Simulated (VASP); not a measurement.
A 71-atom supercell of AlN (wurtzite) holds Zr on the Al site with a neighbouring N vacancy in charge state -2. It is relaxed twice, with the total moment held at 0 and at 2 μB. Level of theory: PBE GGA, VASP's PBE PAW potentials (set 64) (plane waves; VASP 6.6.1). Numerical set-up: PREC = Normal, LREAL = Auto, ISYM = 0, NELECT = 294.0, EDIFF = 1E-5, 400 eV cut-off, 1×1×1 Γ-centred mesh, Gaussian smearing of 0.050 eV, potentials Al N Zr_sv.

The cell is charged, with a uniform compensating background. The supercell is sampled at Γ alone, which is coarse: total energies, pressure and levels can be off, energies of defects by several tenths of an eV.

Q: Which spin state lies lower, and by how much?

A: The state with 0 μB lies lower, by 0.26 eV.

The cell is a supercell with a defect, built from AlN (wurtzite).
